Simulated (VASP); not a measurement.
Si37PO30 (an interface model), 68 atoms in the cell. The cell holds a interface, 68 atoms: a = 7.680 Å, b = 7.680 Å, c = 19.869 Å, α = 101.81°, β = 89.90°, γ = 90.00°. The cell was built by a generator and needn't be a form met in nature.

```yaml
Program: VASP 6.6.1
Task: single point
Functional: PBE
Potentials_or_basis: VASP PAW PBE potentials, release 64 (P, Si, O)
Cutoff: 400 eV
k_mesh: 2 × 2 × 1
Occupations: gaussian, width 0.02 eV
Spin: no spin polarisation
Hole: site 32
Further_INCAR_settings: ALGO = Fast; EDIFF = 1e-07; NELECT = 332
```

Potentials or basis: VASP PAW PBE potentials, release 64 (P, Si, O).

Command:

```sh
$ cat potpaw_PBE.64/P/POTCAR potpaw_PBE.64/Si/POTCAR potpaw_PBE.64/O/POTCAR > POTCAR
$ mpirun -np 1 vasp_std > vasp.out
```

Hardware: 1 thread of Intel(R) Xeon(R) Platinum 8488C (Sapphire Rapids), with other jobs on the host.

Q: Estimate the wall time of this run.

A: Run time: 45 min on 1 thread of Intel(R) Xeon(R) Platinum 8488C (Sapphire Rapids) (shared host), peak memory 1 GiB. Counts: scf iterations 22, k points 4.
